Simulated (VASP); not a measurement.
Output of a VASP run:

OSZICAR:
```
       N       E                     dE             d eps       ncg     rms          rms(c)
DAV:   1     0.214258111254E+03    0.21426E+03   -0.10430E+04   432   0.113E+03
DAV:   2     0.726225710613E+01   -0.20700E+03   -0.20101E+03   520   0.308E+02
DAV:   3    -0.964793161206E+01   -0.16910E+02   -0.16828E+02   558   0.971E+01
DAV:   4    -0.101890575961E+02   -0.54113E+00   -0.54024E+00   582   0.220E+01
DAV:   5    -0.101978065726E+02   -0.87490E-02   -0.87482E-02   550   0.223E+00    0.410E+00
DAV:   6    -0.100588676218E+02    0.13894E+00   -0.34409E-01   552   0.454E+00    0.273E+00
DAV:   7    -0.100490603808E+02    0.98072E-02   -0.13197E-01   524   0.201E+00    0.907E-01
DAV:   8    -0.100474228858E+02    0.16375E-02   -0.19608E-02   482   0.129E+00    0.207E-01
DAV:   9    -0.100474227185E+02    0.16727E-06   -0.18387E-03   468   0.340E-01    0.626E-02
DAV:  10    -0.100474262012E+02   -0.34827E-05   -0.15737E-04   522   0.105E-01    0.232E-02
DAV:  11    -0.100474299642E+02   -0.37631E-05   -0.21375E-05   562   0.279E-02    0.704E-03
DAV:  12    -0.100474288450E+02    0.11193E-05   -0.74961E-06   488   0.210E-02    0.235E-03
DAV:  13    -0.100474288905E+02   -0.45524E-07   -0.47597E-07   464   0.476E-03    0.122E-03
DAV:  14    -0.100474288911E+02   -0.60572E-09   -0.29647E-08   480   0.137E-03
   1 F= -.10047429E+02 E0= -.10047429E+02  d E =-.100474E+02
       N       E                     dE             d eps       ncg     rms          rms(c)
DAV:   1    -0.100474362447E+02   -0.73542E-05   -0.37311E-04   436   0.799E-02    0.703E-03
DAV:   2    -0.100474376283E+02   -0.13836E-05   -0.15588E-05   462   0.216E-02    0.226E-03
DAV:   3    -0.100474376161E+02    0.12237E-07   -0.30862E-07   516   0.419E-03    0.189E-03
DAV:   4    -0.100474376050E+02    0.11096E-07   -0.34169E-08   458   0.100E-03    0.840E-04
DAV:   5    -0.100474376031E+02    0.18608E-08   -0.63894E-09   224   0.499E-04
   2 F= -.10047438E+02 E0= -.10047438E+02  d E =-.871201E-05
       N       E                     dE             d eps       ncg     rms          rms(c)
DAV:   1    -0.100474333766E+02    0.42284E-05   -0.50745E-03   432   0.294E-01    0.257E-02
DAV:   2    -0.100474522480E+02   -0.18871E-04   -0.21195E-04   462   0.796E-02    0.847E-03
DAV:   3    -0.100474520789E+02    0.16909E-06   -0.41802E-06   516   0.155E-02    0.711E-03
DAV:   4    -0.100474519244E+02    0.15451E-06   -0.47412E-07   496   0.372E-03    0.320E-03
DAV:   5    -0.100474519022E+02    0.22227E-07   -0.10275E-07   466   0.183E-03    0.545E-04
DAV:   6    -0.100474519020E+02    0.15780E-09   -0.11728E-08   234   0.741E-04
   3 F= -.10047452E+02 E0= -.10047452E+02  d E =-.142989E-04
```

OUTCAR:
```
------------------------ aborting loop because EDIFF is reached ----------------------------------------
  FORCE on cell =-STRESS in cart. coord.  units (eV):
  Direction    XX          YY          ZZ          XY          YZ          ZX
  --------------------------------------------------------------------------------------
  Total        0.0161563      0.0161563     -0.0672599      0.0000000     -0.0000000      0.0000000
  in kB        0.2202796      0.2202797     -0.9170427      0.0000000     -0.0000000      0.0000000
  external PRESSURE =      -0.1588278 kB  Pullay stress =       0.0000000 kB
  volume of cell :      117.51
      direct lattice vectors                 reciprocal lattice vectors
     2.230874137 -3.863987500  0.000000000     0.224127391 -0.129400005  0.000000000
     2.230874137  3.863987500  0.000000000     0.224127391  0.129400005  0.000000000
     0.000000000  0.000000000  6.816107638     0.000000000  0.000000000  0.146711298
  FREE ENERGIE OF THE ION-ELECTRON SYSTEM (eV)
  ---------------------------------------------------
  free  energy   TOTEN  =       -10.0474519020 eV

  energy  without entropy=      -10.0474519020  energy(sigma->0) =      -10.04745190

 reached required accuracy - stopping structural energy minimisation
```
(Selected blocks of OUTCAR.)

POSCAR:
```
PbI2
1
    2.2308741373    -3.8639874996     0.0000000000
    2.2308741373     3.8639874996     0.0000000000
    0.0000000000     0.0000000000     6.8161076382
Pb I
1 2
Direct
  0.0000000000   0.0000000000   0.0000000000
  0.3333330000   0.6666670000   0.2744545269
  0.6666670000   0.3333330000   0.7255454731
```

Question: Write an INCAR and KPOINTS that could have produced this output.

Answer: One answer among several that fit: the input of the run itself, LDA (Ceperley-Alder, Perdew-Zunger), plane waves, VASP's LDA PAW potentials (set 64).

### INCAR
```
NSW = 30
LASPH = .TRUE.
ENCUT = 400   ! plane-wave cut-off (eV)
NELM = 100   ! most electronic steps
ISIF = 2   ! forces and stress, cell fixed
LMAXMIX = 4   ! l cut-off of mixed one-centre charges
LCHARG = .FALSE.
SIGMA = 0.05   ! width (eV)
EDIFF = 1E-8   ! SCF stop (eV)
LREAL = .FALSE.
ISMEAR = 0   ! Gaussian
IBRION = 1
LWAVE = .FALSE.
EDIFFG = -0.001
PREC = Accurate
SYSTEM = PbI2
ALGO = Normal   ! blocked Davidson
```

**KPOINTS**
```
Automatic mesh
0
Gamma
5 5 3
0 0 0
```

POTCAR, in this order: Pb_d I (LDA.64 set). Program: vasp_std.

The compound is PbI2 in the 1T layered structure. This run relaxes the ions in a fixed cell. Symmetry was kept, so distortions that lower it aren't found. The start is the result of an earlier pass.
